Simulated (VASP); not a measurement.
# MnZn (F-43m) in VASP: further runs, part 2 of 2

VASP 6.6.1. The steps go on from the part before.

**3. Relaxation of cell and atoms, PBEsol, collinear spin, ferromagnetic start**

INCAR

```
SYSTEM = MnZn
ALGO = Normal
EDIFF = 1E-7
EDIFFG = -0.03
ENCUT = 500
GGA = PS
GGA_COMPAT = .False.
IBRION = 2
ISIF = 3
ISMEAR = 1
ISPIN = 2
LASPH = .True.
LCHARG = .False.
LMAXMIX = 4
LORBIT = 11
LREAL = .False.
LWAVE = .False.
MAGMOM = 0 4
NELM = 200
NELMIN = 4
NSW = 80
PREC = Accurate
SIGMA = 0.05
```

KPOINTS

```
k-points
0
Gamma
  6 6 6
  0 0 0
```

POSCAR

```
MnZn
1.0
    0.0000000000      2.8350000000      2.8350000000
    2.8350000000      0.0000000000      2.8350000000
    2.8350000000      2.8350000000      0.0000000000
Zn Mn
1 1
Direct
    0.0000000000      0.0000000000      0.0000000000
    0.2500000000      0.2500000000      0.2500000000
```

Potentials or basis: VASP PAW PBE potentials, release 64 (Zn, Mn_pv).

Started as:

```bash
cat potpaw_PBE.64/Zn/POTCAR potpaw_PBE.64/Mn_pv/POTCAR > POTCAR
mpirun -np 1 vasp_std > vasp.out
```

OUTCAR:

```text
SYSTEM = MnZn
   EDIFF = 1E-7
   EDIFFG = -0.03
   ENCUT = 500
   GGA = PS
   IBRION = 2
   ISIF = 3
   ISMEAR = 1
   ISPIN = 2
   LASPH = .True.
   LORBIT = 11
   LREAL = .False.
   NELM = 200
   NELMIN = 4
   NSW = 80
   PREC = Accurate

 ion  position               nearest neighbor table
   1  0.000  0.000  0.000-   2 2.46   2 2.46   2 2.46   2 2.46
   2  0.250  0.250  0.250-   1 2.46   1 2.46   1 2.46   1 2.46

  LATTYP: Found a face centered cubic cell.
 ALAT       =     5.6700000000

  Lattice vectors:

 A1 = (   0.0000000000,   2.8350000000,   2.8350000000)
 A2 = (   2.8350000000,   0.0000000000,   2.8350000000)
 A3 = (   2.8350000000,   2.8350000000,   0.0000000000)

Analysis of symmetry for initial positions (statically):
=====================================================================
 Subroutine PRICEL returns:
 Original cell was already a primitive cell.

 Routine SETGRP: Setting up the symmetry group for a
 face centered cubic supercell.

 Subroutine GETGRP returns: Found 24 space group operations
 (whereof 24 operations were pure point group operations)
 out of a pool of 48 trial point group operations.

The static configuration has the point symmetry T_d .

Analysis of symmetry for dynamics (positions and initial velocities):
=====================================================================
 Subroutine PRICEL returns:
 Original cell was already a primitive cell.

 Routine SETGRP: Setting up the symmetry group for a
 face centered cubic supercell.

 Subroutine GETGRP returns: Found 24 space group operations
 (whereof 24 operations were pure point group operations)
 out of a pool of 48 trial point group operations.

The dynamic configuration has the point symmetry T_d .

Analysis of structural, dynamic, and magnetic symmetry:
=====================================================================
 Subroutine PRICEL returns:
 Original cell was already a primitive cell.

 Routine SETGRP: Setting up the symmetry group for a
 face centered cubic supercell.

 Subroutine GETGRP returns: Found 24 space group operations
 (whereof 24 operations were pure point group operations)
 out of a pool of 48 trial point group operations.

The overall configuration has the point symmetry T_d .

 Subroutine INISYM returns: Found 24 space group operations
 (whereof 24 operations are pure point group operations),
 and found     1 'primitive' translations

----------------------------------------------------------------------------------------

                                     Primitive cell

  volume of cell :      45.5711

  direct lattice vectors                    reciprocal lattice vectors
     0.000000000  2.835000000  2.835000000    -0.176366843  0.176366843  0.176366843
     2.835000000  0.000000000  2.835000000     0.176366843 -0.176366843  0.176366843
     2.835000000  2.835000000  0.000000000     0.176366843  0.176366843 -0.176366843

  length of vectors
     4.009295449  4.009295449  4.009295449     0.305476333  0.305476333  0.305476333

  position of ions in fractional coordinates (direct lattice)
     0.000000000  0.000000000  0.000000000
     0.250000000  0.250000000  0.250000000

  ion indices of the primitive-cell ions
   primitive index   ion index
[... 62 lines left out ...]
   LASPH  =      T    aspherical Exc in radial PAW
   ENCUT  =  500.0 eV  36.75 Ry    6.06 a.u.   7.31  7.31  7.31*2*pi/ulx,y,z
   NELM   =    200;   NELMIN=  4; NELMDL= -5     # of ELM steps
   EDIFF  = 0.1E-06   stopping-criterion for ELM
   LREAL  =      F    real-space projection
   EDIFFG = -.3E-01   stopping-criterion for IOM
   NSW    =     80    number of steps for IOM
   IBRION =      2    ionic relax: 0-MD 1-quasi-New 2-CG
   NFREE  =      1    steps in history (QN), initial steepest desc. (CG)
   ISIF   =      3    stress and relaxation
   ISYM   =      2    0-nonsym 1-usesym 2-fastsym
   POTIM  = 0.5000    time-step for ionic-motion
   TEBEG  =    0.0;   TEEND  =   0.0 temperature during run
   PSTRESS=    0.0 pullay stress
   NELECT =      25.0000    total number of electrons
   NUPDOWN=      -1.0000    fix difference up-down
   EMIN   =  10.00;   EMAX   =-10.00  energy-range for DOS
   EFERMI =   0.00;   METHOD = LEGACY
   ISMEAR =     1;   SIGMA  =   0.05  broadening in eV -4-tet -1-fermi 0-gaus
   EFERMI_NEDOS =   21; number of points for ismear=-14 and -15
   IALGO  =     38    algorithm
   IMIX   =      4    mixing-type and parameters
     AMIX     =   0.40;   BMIX     =  1.00
     AMIX_MAG =   1.60;   BMIX_MAG =  1.00
  volume/ion in A,a.u.               =      22.79       153.76
  Fermi-wavevector in a.u.,A,eV,Ry     =   1.340166  2.532546 24.436657  1.796044
  Thomas-Fermi vector in A             =   2.468500
   LORBIT       =     11    0 simple, 1 ext, 2 COOP (PROOUT), +10 PAW based schemes
   GGA     = PS    functional components
   LHFCALC =     F    Hartree Fock is set to
   AEXX    =    0.0000 exact exchange contribution
   IVDW    =     0    specifies the selected vdW correction
   LEPSILON=     F    determine dielectric tensor
   LRPA    =     F    only Hartree local field effects (RPA)
 conjugate gradient relaxation of ions
 spin polarized calculation
 Methfessel and Paxton  Order N= 1 SIGMA  =   0.05
  energy-cutoff  :      500.00
  volume of cell :       45.57
 maximum number of plane-waves:      1173
 NGX is ok and might be reduce to    30
   NGX = 15   NGY = 15   NGZ = 15

 number of electron      25.0000010 magnetization       4.1766739

 Free energy of the ion-electron system (eV)
  ---------------------------------------------------
  ext. energy  EPLUGINS =         0.00000000
  ---------------------------------------------------
  free energy    TOTEN  =        -8.49807755 eV

  energy without entropy =       -8.49846385  energy(sigma->0) =       -8.49820632

 E-fermi :   1.9695     XC(G=0):  -9.6738

 val. band max:        1.9085121673   @ k =  -0.3333   0.1667   0.0000
 cond. band min:       1.9882419953   @ k =   0.5000   0.1667   0.0000
 fundamental gap:      0.0797298280
 Fermi energy:         1.9694587209

 spin component 1

 k-point     1 :       0.0000    0.0000    0.0000
  band No.  band energies     occupation
      1     -48.1037      1.00000
      2     -48.1037      1.00000
      3     -48.1037      1.00000
      4      -5.3469      1.00000
      5      -5.3469      1.00000
      6      -5.3469      1.00000
[... 312 lines left out ...]
      4      -5.4071      1.00000
      5      -5.3397      1.00000
      6      -5.3342      1.00000
[... 10 lines left out ...]
     17       3.1465      0.00000
     18       9.6725      0.00000
 Fermi energy:         1.9694587209

 spin component 2

 k-point     1 :       0.0000    0.0000    0.0000
  band No.  band energies     occupation
      1     -44.0565      1.00000
      2     -44.0565      1.00000
      3     -44.0565      1.00000
      4      -5.2646      1.00000
      5      -5.2646      1.00000
      6      -5.2646      1.00000
[... 313 lines left out ...]
      5      -5.2503      1.00000
      6      -5.2409      1.00000
[... 10 lines left out ...]
     17       4.7139      0.00000
     18      10.4196      0.00000

------------------------ aborting loop because EDIFF is reached ----------------------------------------

  FORCE on cell =-STRESS in cart. coord.  units (eV):
  Direction    XX          YY          ZZ          XY          YZ          ZX
  --------------------------------------------------------------------------------------
  -------------------------------------------------------------------------------------
  Total        0.0222573      0.0222573      0.0222573      0.0000000      0.0000000      0.0000000
  in kB        0.7825169      0.7825169      0.7825169      0.0000000      0.0000000      0.0000000
  external PRESSURE =       0.7825169 kB  Pullay stress =       0.0000000 kB

 VOLUME and BASIS-vectors are now :
 -----------------------------------------------------------------------------
  energy-cutoff  :      500.00
  volume of cell :       45.57
      direct lattice vectors                 reciprocal lattice vectors
     0.000000000  2.835000000  2.835000000    -0.176366843  0.176366843  0.176366843
     2.835000000  0.000000000  2.835000000     0.176366843 -0.176366843  0.176366843
     2.835000000  2.835000000  0.000000000     0.176366843  0.176366843 -0.176366843

 POSITION                                       TOTAL-FORCE (eV/Angst)
 -----------------------------------------------------------------------------------
      0.00000      0.00000      0.00000         0.000000      0.000000      0.000000
      1.41750      1.41750      1.41750        -0.000000     -0.000000     -0.000000
 -----------------------------------------------------------------------------------
    total drift:                               -0.000000     -0.000000     -0.000000

  FREE ENERGIE OF THE ION-ELECTRON SYSTEM (eV)
  ---------------------------------------------------
  free  energy   TOTEN  =        -8.4980775464 eV

  energy  without entropy=       -8.4984638543  energy(sigma->0) =       -8.49820632

 reached required accuracy - stopping structural energy minimisation

 total charge

# of ion       s       p       d       tot
------------------------------------------
    1        0.777   0.371   9.699  10.848
    2        0.359   6.136   4.959  11.453
--------------------------------------------------
tot          1.136   6.507  14.658  22.301

 magnetization (x)

# of ion       s       p       d       tot
------------------------------------------
    1       -0.036   0.012   0.052   0.027
    2        0.070   0.020   3.827   3.917
--------------------------------------------------
tot          0.035   0.031   3.879   3.945
```

OSZICAR:

```text
N       E                     dE             d eps       ncg     rms          rms(c)
DAV:   1     0.167467161356E+03    0.16747E+03   -0.14183E+04  1192   0.171E+03
DAV:   2    -0.284982119773E+01   -0.17032E+03   -0.16674E+03  1160   0.368E+02
DAV:   3    -0.922924303160E+01   -0.63794E+01   -0.63359E+01  1216   0.860E+01
DAV:   4    -0.930149284754E+01   -0.72250E-01   -0.72241E-01  1242   0.915E+00
DAV:   5    -0.930295642053E+01   -0.14636E-02   -0.14636E-02  1218   0.113E+00    0.861E+00
DAV:   6    -0.908215308887E+01    0.22080E+00   -0.18170E+01  1222   0.361E+01    0.104E+01
DAV:   7    -0.847995844580E+01    0.60219E+00   -0.58067E+00  1208   0.259E+01    0.369E+00
DAV:   8    -0.850380833913E+01   -0.23850E-01   -0.13235E-01  1196   0.429E+00    0.145E+00
DAV:   9    -0.849741953134E+01    0.63888E-02   -0.38650E-02  1252   0.171E+00    0.623E-01
DAV:  10    -0.849792203577E+01   -0.50250E-03   -0.32051E-03  1216   0.643E-01    0.235E-01
DAV:  11    -0.849806711953E+01   -0.14508E-03   -0.59198E-04  1224   0.229E-01    0.449E-02
DAV:  12    -0.849807538349E+01   -0.82640E-05   -0.34104E-05  1236   0.519E-02    0.209E-02
DAV:  13    -0.849807673688E+01   -0.13534E-05   -0.45455E-06  1244   0.190E-02    0.123E-02
DAV:  14    -0.849807733744E+01   -0.60057E-06   -0.31481E-06  1244   0.185E-02    0.523E-03
DAV:  15    -0.849807760102E+01   -0.26358E-06   -0.32967E-07   946   0.628E-03    0.122E-03
DAV:  16    -0.849807754637E+01    0.54646E-07   -0.28167E-08   578   0.177E-03
   1 F= -.84980775E+01 E0= -.84982063E+01  d E =-.849808E+01  mag=     4.1767
```

CONTCAR:

```text
MnZn
   1.00000000000000
     0.0000000000000000    2.8350000000000000    2.8350000000000000
     2.8350000000000000    0.0000000000000000    2.8350000000000000
     2.8350000000000000    2.8350000000000000    0.0000000000000000
  Zn              Mn
     1     1
Direct
     0.0000000000000000    0.0000000000000000    0.0000000000000000
     0.2500000000000000    0.2500000000000000    0.2500000000000000

  0.00000000E+00  0.00000000E+00  0.00000000E+00
  0.00000000E+00  0.00000000E+00  0.00000000E+00
```

Wall time 25 s (1 thread of Intel Xeon Platinum 8488C (Sapphire Rapids), shared host); peak memory 0.18 GiB.

Results:

- Free energy: -8.4981 eV
- Pressure after relaxing: 0.1 GPa
- Net moment: 4.18 μB per cell
- Site moments: Zn +0.03; Mn +3.92 μB
- Valence electrons inside the program's atomic spheres: Zn 10.85; Mn 11.45

Final structure:
```cif
data_structure
_symmetry_space_group_name_H-M 'P 1'
_symmetry_Int_Tables_number 1
_cell_length_a 4.0093
_cell_length_b 4.0093
_cell_length_c 4.0093
_cell_angle_alpha 60.000
_cell_angle_beta 60.000
_cell_angle_gamma 60.000
_cell_volume 45.57
loop_
_atom_site_label
_atom_site_type_symbol
_atom_site_fract_x
_atom_site_fract_y
_atom_site_fract_z
_atom_site_occupancy
Zn1 Zn 0.00000 0.00000 0.00000 1
Mn1 Mn 0.25000 0.25000 0.25000 1
```

Caveat: the relaxation stopped at its first step, so nothing moved; the PAW data sets were made with another functional, which shifts forces and pressure a little.
